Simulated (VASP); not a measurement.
Level of theory: PBE GGA, VASP's PBE PAW potentials (set 64) (plane waves; VASP).

The input files of a VASP run:

**INCAR**
```
# general
SYSTEM =Fe
PREC   =Accurate
ENCUT  =400   # plane-wave cut-off (eV)
LREAL  =.False.   # projection in real space or not
LASPH  =.True.

# electronic loop
EDIFF  =1E-6
NELM   =100
ALGO   =Normal
LMAXMIX=4   # l cut-off of mixed one-centre charges

# smearing
ISMEAR =1
SIGMA  =0.1   # width (eV)

# functional
GGA    =PE   # PBE

# spin
ISPIN  =2   # spin-polarised
MAGMOM =2.5
NUPDOWN=0

# ions
ISIF   =2   # forces and stress, cell fixed

# output
LWAVE  =.False.
LCHARG =.False.
LORBIT =10
```

**POSCAR**
```
Fe
1
   -1.4710440000     1.4414660000     1.4702820000
    1.4710440000    -1.4414660000     1.4702820000
    1.4710440000     1.4414660000    -1.4702820000
Fe
1
Direct
  0.0000000000   0.0000000000   0.0000000000
```

File KPOINTS:
```
Automatic mesh
0
Gamma
16 16 16
0 0 0
```

POTCAR, in this order: Fe (PBE.64 set). Program: vasp_std.

Problem. What does the run give for the energy per atom (σ→0) and the pressure?

Solution. 
| Item | Value |
|---|---|
| energy per atom (σ→0) | -7.533 eV/atom |
| pressure | -31.75 GPa |

OSZICAR:
```
...
DAV:  11    -0.753347812353E+01   -0.62262E-04   -0.25776E-04 26525   0.954E-02    0.535E-02
DAV:  12    -0.753346066661E+01    0.17457E-04   -0.18766E-05 12376   0.271E-02    0.502E-02
DAV:  13    -0.753340683230E+01    0.53834E-04   -0.55963E-04 30727   0.133E-01    0.171E-02
DAV:  14    -0.753341243149E+01   -0.55992E-05   -0.39815E-05 15000   0.332E-02    0.146E-02
DAV:  15    -0.753340853402E+01    0.38975E-05   -0.24384E-05 11441   0.279E-02    0.840E-03
DAV:  16    -0.753340669835E+01    0.18357E-05   -0.19583E-05 11309   0.223E-02    0.120E-03
DAV:  17    -0.753340679516E+01   -0.96818E-07   -0.30863E-07 11276   0.721E-03
   1 F= -.75334068E+01 E0= -.75333530E+01  d E =-.161501E-03  mag=    -0.0000
```

The crystal is bcc Fe with a slight orthorhombic strain; the cell was not relaxed at this level. NUPDOWN = 0 holds the total moment at zero, so this is a non-magnetic state and not the ferromagnetic ground state of bcc Fe; the energy and pressure belong to that constrained state. The run is one of a series of settings (NUPDOWN = 0 against the base run), some of them coarse on purpose.
